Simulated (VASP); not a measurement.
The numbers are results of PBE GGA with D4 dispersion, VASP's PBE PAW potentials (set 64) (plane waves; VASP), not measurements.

VASP input:

**INCAR**
```
SYSTEM = K2S
PREC = Accurate
ENCUT = 520
EDIFF = 1E-7
NELM = 100
ALGO = Normal
LREAL = .FALSE.
LASPH = .TRUE.
ISMEAR = 0
SIGMA = 0.05
GGA = PE
IVDW = 13
LWAVE = .FALSE.
LCHARG = .FALSE.
ISIF = 2
```

### KPOINTS
```
Automatic mesh
0
Gamma
5 5 5
0 0 0
```

### POSCAR
```
K2S
1
    0.0000000000     3.6675731987     3.6675731987
    3.6675731987     0.0000000000     3.6675731987
    3.6675731987     3.6675731987     0.0000000000
K S
2 1
Direct
  0.2500000000   0.2500000000   0.2500000000
  0.7500000000   0.7500000000   0.7500000000
  0.0000000000   0.0000000000   0.0000000000
```

POTCAR, in this order: K_sv S (PBE.64 set). Program: vasp_std.

Output

**OSZICAR**
```
       N       E                     dE             d eps       ncg     rms          rms(c)
DAV:   1     0.159914981542E+03    0.15991E+03   -0.11449E+04   320   0.130E+03
DAV:   2     0.213728962129E+01   -0.15778E+03   -0.15578E+03   352   0.342E+02
DAV:   3    -0.105279821124E+02   -0.12665E+02   -0.12647E+02   592   0.784E+01
DAV:   4    -0.108238753740E+02   -0.29589E+00   -0.29582E+00   424   0.113E+01
DAV:   5    -0.108374143297E+02   -0.13539E-01   -0.13538E-01   552   0.154E+00    0.543E+00
DAV:   6    -0.946514114541E+01    0.13723E+01   -0.41248E+00   368   0.878E+00    0.482E+00
DAV:   7    -0.938481102195E+01    0.80330E-01   -0.11308E+00   408   0.397E+00    0.382E+00
DAV:   8    -0.940086977312E+01   -0.16059E-01   -0.21471E-01   376   0.212E+00    0.499E-01
DAV:   9    -0.939681983690E+01    0.40499E-02   -0.60443E-02   432   0.903E-01    0.474E-01
DAV:  10    -0.940158321905E+01   -0.47634E-02   -0.66131E-03   336   0.400E-01    0.841E-02
DAV:  11    -0.940198886663E+01   -0.40565E-03   -0.17982E-03   432   0.164E-01    0.363E-02
DAV:  12    -0.940220807845E+01   -0.21921E-03   -0.78385E-04   344   0.108E-01    0.525E-02
DAV:  13    -0.940220021315E+01    0.78653E-05   -0.59259E-05   512   0.271E-02    0.183E-02
DAV:  14    -0.940219949315E+01    0.72000E-06   -0.74577E-06   376   0.950E-03    0.219E-03
DAV:  15    -0.940219964241E+01   -0.14926E-06   -0.21838E-07   360   0.278E-03    0.157E-03
DAV:  16    -0.940219979039E+01   -0.14798E-06   -0.16701E-07   288   0.209E-03    0.916E-04
DAV:  17    -0.940219980900E+01   -0.18608E-07   -0.11325E-08   328   0.607E-04
   1 F= -.97009532E+01 E0= -.97009532E+01  d E =-.199051E-15
```

File OUTCAR:
```
------------------------ aborting loop because EDIFF is reached ----------------------------------------
  Edisp (eV):   -0.29875
  FORCE on cell =-STRESS in cart. coord.  units (eV):
  Direction    XX          YY          ZZ          XY          YZ          ZX
  --------------------------------------------------------------------------------------
  Total       0.36394     0.36394     0.36394    -0.00000    -0.00000    -0.00000
  in kB       5.90982     5.90982     5.90982    -0.00000    -0.00000    -0.00000
  external pressure =        5.91 kB  Pullay stress =        0.00 kB
  volume of cell :       98.67
      direct lattice vectors                 reciprocal lattice vectors
     0.000000000  3.667573199  3.667573199    -0.136329931  0.136329931  0.136329931
     3.667573199  0.000000000  3.667573199     0.136329931 -0.136329931  0.136329931
     3.667573199  3.667573199  0.000000000     0.136329931  0.136329931 -0.136329931
  FREE ENERGIE OF THE ION-ELECTRON SYSTEM (eV)
  ---------------------------------------------------
  free  energy   TOTEN  =        -9.7009532171 eV

  energy  without entropy=       -9.7009532171  energy(sigma->0) =       -9.70095322
```
(Selected blocks of OUTCAR.)

File OUTCAR:
```
 val. band max:       -0.2613151143   @ k =  -0.4000   0.4000   0.0000

 cond. band min:       2.2030286104   @ k =   0.0000   0.0000   0.0000


 Fermi energy:         0.0144471782

 k-point     1 :       0.0000    0.0000    0.0000
  band No.  band energies     occupation
      1     -29.4176      2.00000
      2     -29.3255      2.00000
      3     -13.0210      2.00000
      4     -13.0210      2.00000
      5     -13.0210      2.00000
      6     -12.7643      2.00000
      7     -12.7643      2.00000
      8     -12.7643      2.00000
      9      -9.8885      2.00000
     10      -0.4718      2.00000
     11      -0.4718      2.00000
     12      -0.4718      2.00000
     13       2.2030      0.00000
     14       5.2195      0.00000
     15       5.2195      0.00000
     16       7.3208      0.00000

 k-point     2 :       0.2000    0.0000    0.0000
  band No.  band energies     occupation
      1     -29.4084      2.00000
      2     -29.3340      2.00000
      3     -13.0133      2.00000
      4     -12.9997      2.00000
      5     -12.9997      2.00000
      6     -12.8298      2.00000
      7     -12.7919      2.00000
      8     -12.7919      2.00000
      9      -9.8065      2.00000
     10      -0.6932      2.00000
     11      -0.4229      2.00000
     12      -0.4229      2.00000
     13       2.9588      0.00000
     14       5.2938      0.00000
     15       5.2938      0.00000
     16       6.5762      0.00000

 k-point     3 :       0.4000    0.0000    0.0000
  band No.  band energies     occupation
      1     -29.3848      2.00000
      2     -29.3564      2.00000
      3     -13.0143      2.00000
      4     -12.9410      2.00000
      5     -12.9410      2.00000
      6     -12.9143      2.00000
      7     -12.8610      2.00000
      8     -12.8610      2.00000
      9      -9.6847      2.00000
     10      -0.8672      2.00000
     11      -0.3427      2.00000
     12      -0.3427      2.00000
     13       4.1427      0.00000
...
```

The compound is K2S in the antifluorite structure. This cell is one point of a volume scan, at 0.97 of the reference volume.
